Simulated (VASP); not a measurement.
These are PBE GGA, VASP's PBE PAW potentials (set 64) (plane waves; VASP 6.6.1) values and carry that method's errors.

The input files of a VASP run:

### POSCAR
```
Eu
1
   -2.2101430000     2.2101430000     2.2101430000
    2.2101430000    -2.2101430000     2.2101430000
    2.2101430000     2.2101430000    -2.2101430000
Eu
1
Direct
  0.0000000000   0.0000000000   0.0000000000
```

File KPOINTS:
```
Automatic
0
gamma
  8 8 8
0 0 0
```

INCAR:
```
! general
SYSTEM  = Eu
PREC    = Accurate
ENCUT   = 150
LREAL   = F
LASPH   = T

! electronic loop
EDIFF   = 1E-6
NELM    = 100
ALGO    = Normal
LMAXMIX = 6

! smearing
ISMEAR  = 1
SIGMA   = 0.272

! functional
GGA     = PE

! spin
ISPIN   = 2

! ions
ISIF    = 2

! output
LWAVE   = F
LCHARG  = F
LORBIT  = 11
```

POTCAR, in this order: Eu (PBE.64 set). Program: vasp_std. The INCAR's line for the spin-polarised start is left out here.

Output of the run:

### OUTCAR
```
 ion  position               nearest neighbor table
   1  0.000  0.000  0.000-
  LATTYP: Found a body centered cubic cell.
 ALAT       =     4.4202860000
 Subroutine PRICEL returns:
 Original cell was already a primitive cell.
 Subroutine GETGRP returns: Found 48 space group operations
The static configuration has the point symmetry O_h .
The dynamic configuration has the point symmetry O_h .
The overall configuration has the point symmetry O_h .
 Subroutine INISYM returns: Found 48 space group operations
 Subroutine IBZKPT returns following result:
 Found     29 irreducible k-points:

 Following reciprocal coordinates:
            Coordinates               Weight
  0.000000  0.000000  0.000000      1.000000
  0.125000  0.000000  0.000000     12.000000
  0.250000  0.000000  0.000000     12.000000
  0.375000  0.000000  0.000000     12.000000
  0.500000  0.000000  0.000000      6.000000
  0.125000  0.125000  0.000000     24.000000
  0.250000  0.125000 -0.000000     48.000000
  0.375000  0.125000  0.000000     48.000000
  0.250000  0.250000  0.000000     24.000000
  0.375000  0.250000 -0.000000     24.000000
  0.125000  0.125000  0.125000      8.000000
  0.250000  0.125000  0.125000     24.000000
  0.375000  0.125000  0.125000     12.000000
 -0.125000  0.125000  0.125000      6.000000
  0.250000  0.250000  0.125000     24.000000
 -0.250000  0.250000  0.125000     24.000000
 -0.375000  0.375000  0.125000     24.000000
 -0.250000  0.375000  0.125000     24.000000
  0.500000  0.500000  0.125000     12.000000
 -0.375000  0.500000  0.125000     48.000000
 -0.375000 -0.375000  0.125000      8.000000
  0.250000  0.250000  0.250000      2.000000
 -0.250000  0.250000  0.250000      6.000000
 -0.375000  0.375000  0.250000     24.000000
...
```

### OSZICAR
```
       N       E                     dE             d eps       ncg     rms          rms(c)
DAV:   1     0.516051505748E+02    0.51605E+02   -0.37433E+03  1952   0.505E+02
DAV:   2    -0.442548591002E+01   -0.56031E+02   -0.53988E+02  2304   0.123E+02
DAV:   3    -0.648978251684E+01   -0.20643E+01   -0.20610E+01  2120   0.249E+01
DAV:   4    -0.651492593640E+01   -0.25143E-01   -0.25139E-01  2592   0.272E+00
DAV:   5    -0.651559833851E+01   -0.67240E-03   -0.67240E-03  2280   0.334E-01    0.288E+02
DAV:   6    -0.894117995798E+01   -0.24256E+01   -0.32286E+00  2024   0.119E+01    0.173E+02
DAV:   7    -0.931931550251E+01   -0.37814E+00   -0.34757E+00  2048   0.125E+01    0.939E+01
DAV:   8    -0.912425532822E+01    0.19506E+00   -0.16401E+00  2152   0.787E+00    0.161E+01
DAV:   9    -0.936080171961E+01   -0.23655E+00   -0.29903E-01  1984   0.388E+00    0.580E+00
DAV:  10    -0.934597215291E+01    0.14830E-01   -0.51944E-02  2232   0.142E+00    0.180E+00
DAV:  11    -0.934469339339E+01    0.12788E-02   -0.17006E-02  2184   0.764E-01    0.163E+00
DAV:  12    -0.933944741164E+01    0.52460E-02   -0.20400E-02  2440   0.725E-01    0.173E+00
DAV:  13    -0.933929539301E+01    0.15202E-03   -0.53901E-04  2152   0.123E-01    0.183E+00
DAV:  14    -0.934543808548E+01   -0.61427E-02   -0.51255E-02  2208   0.908E-01    0.488E+00
DAV:  15    -0.934269695666E+01    0.27411E-02   -0.86495E-02  2152   0.131E+00    0.140E+00
DAV:  16    -0.934178971585E+01    0.90724E-03   -0.35792E-03  1920   0.377E-01    0.202E+00
DAV:  17    -0.934101549297E+01    0.77422E-03   -0.26212E-03  2088   0.233E-01    0.160E+00
DAV:  18    -0.934043091293E+01    0.58458E-03   -0.61688E-04  2368   0.109E-01    0.129E+00
DAV:  19    -0.933982973548E+01    0.60118E-03   -0.24663E-03  2224   0.210E-01    0.328E-01
DAV:  20    -0.933999687984E+01   -0.16714E-03   -0.14894E-04  2176   0.693E-02    0.770E-02
DAV:  21    -0.934005643156E+01   -0.59552E-04   -0.10681E-04  2144   0.492E-02    0.216E-01
DAV:  22    -0.934006257652E+01   -0.61450E-05   -0.26291E-05  2112   0.255E-02    0.128E-01
DAV:  23    -0.934007032151E+01   -0.77450E-05   -0.42002E-06  2224   0.100E-02    0.192E-01
DAV:  24    -0.934005867253E+01    0.11649E-04   -0.90023E-05  2304   0.388E-02    0.296E-02
DAV:  25    -0.934005278776E+01    0.58848E-05   -0.27027E-06  1920   0.105E-02    0.114E-02
DAV:  26    -0.934005169482E+01    0.10929E-05   -0.39217E-07   936   0.293E-03    0.220E-03
DAV:  27    -0.934005203998E+01   -0.34516E-06   -0.55649E-08   928   0.118E-03
   1 F= -.93400520E+01 E0= -.93660885E+01  d E =0.781093E-01  mag=     7.3858
```

**OUTCAR**
```
------------------------ aborting loop because EDIFF is reached ----------------------------------------
  FORCE on cell =-STRESS in cart. coord.  units (eV):
  Direction    XX          YY          ZZ          XY          YZ          ZX
  --------------------------------------------------------------------------------------
  Total      -24.8706521    -24.8706521    -24.8706521      0.0000000      0.0000000      0.0000000
  in kB     -922.7342512   -922.7342512   -922.7342512      0.0000000      0.0000000      0.0000000
  external PRESSURE =    -922.7342512 kB  Pullay stress =       0.0000000 kB
  volume of cell :       43.18
      direct lattice vectors                 reciprocal lattice vectors
    -2.210143000  2.210143000  2.210143000     0.000000000  0.226229705  0.226229705
     2.210143000 -2.210143000  2.210143000     0.226229705  0.000000000  0.226229705
     2.210143000  2.210143000 -2.210143000     0.226229705  0.226229705  0.000000000
 POSITION                                       TOTAL-FORCE (eV/Angst)
 -----------------------------------------------------------------------------------
      0.00000      0.00000      0.00000        -0.000000      0.000000     -0.000000
 -----------------------------------------------------------------------------------
    total drift:                                0.000000      0.000000     -0.000000
  FREE ENERGIE OF THE ION-ELECTRON SYSTEM (eV)
  ---------------------------------------------------
  free  energy   TOTEN  =        -9.3400520400 eV

  energy  without entropy=       -9.4181613771  energy(sigma->0) =       -9.36608849

 total charge

# of ion       s       p       d       f       tot
--------------------------------------------------
    1        2.039   7.146   0.209   6.825  16.219

 magnetization (x)

# of ion       s       p       d       f       tot
--------------------------------------------------
    1       -0.001  -0.025   0.089   6.822   6.885
```
(Selected blocks of OUTCAR.)

At this cut-off the stress carries a Pulay error, which pulls relaxed volumes low.  The run has a spin-polarised start.

The structure comes from a computed database's Eu entry; how it stands against other phases isn't given here. The cell was not relaxed at this level. The run is one of a series of settings (ENCUT = 150, ISMEAR = 1, SIGMA = 0.272, KPOINTS 8×8×8 Γ-centred mesh against the base run), some of them coarse on purpose.
